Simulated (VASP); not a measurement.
VASP runs on K (bcc) share one base input (PBE GGA, plane waves, VASP's PBE PAW potentials (set 64)) and change the settings named in each case.

INCAR:
```
NELM=100   ! most electronic steps
LWAVE=F
EDIFF=1E-6   ! SCF stop (eV)
ISMEAR=1   ! Methfessel-Paxton
ISIF=2   ! forces and stress, cell fixed
LASPH=T
GGA=PE   ! PBE
SYSTEM=K
PREC=Accurate
SIGMA=0.1   ! width (eV)
LREAL=F   ! projection in real space or not
ENCUT=400
LCHARG=F
ALGO=Normal   ! blocked Davidson
```

File POSCAR:
```
K
1
   -2.5756240000     2.6219220000     2.6954380000
    2.5756240000    -2.6219220000     2.6954380000
    2.5756240000     2.6219220000    -2.6954380000
K
1
Direct
  0.0000000000   0.0000000000   0.0000000000
```

### KPOINTS
```
K-points
0
gamma
  9 9 9
0 0 0
```

POTCAR, in this order: K_sv (PBE.64 set). Program: vasp_std.

```
change                                                   E(σ→0) (eV/atom)  −TS (eV)  irreducible k-points
-------------------------------------------------------  ----------------  --------  --------------------
base run                                                          -1.0498   -0.0002                   125
KGAMMA = .TRUE., KSPACING = 0.8, KPOINTS file removed             -1.1404   -0.0007                     8
KGAMMA = .FALSE., KSPACING = 0.25, KPOINTS file removed           -1.0484   -0.0003                    64
KGAMMA = .FALSE., KSPACING = 0.6, KPOINTS file removed            -1.1404   -0.0007                     8
KGAMMA = .TRUE., KSPACING = 0.35, KPOINTS file removed            -1.0495   -0.0009                    27
KGAMMA = .TRUE., KSPACING = 0.16, KPOINTS file removed            -1.0484    0.0003                   216
```

Left out are runs that ran out of time, are held back, or changed the cell or the kind of run, fixed moments of cells without a moment, rows past the twelfth, gaps on odd meshes, pressures of charged cells and columns that move by less than the noise.

The compound is K in the bcc structure. The cell was not relaxed at this level, it is distorted from the ideal structure.
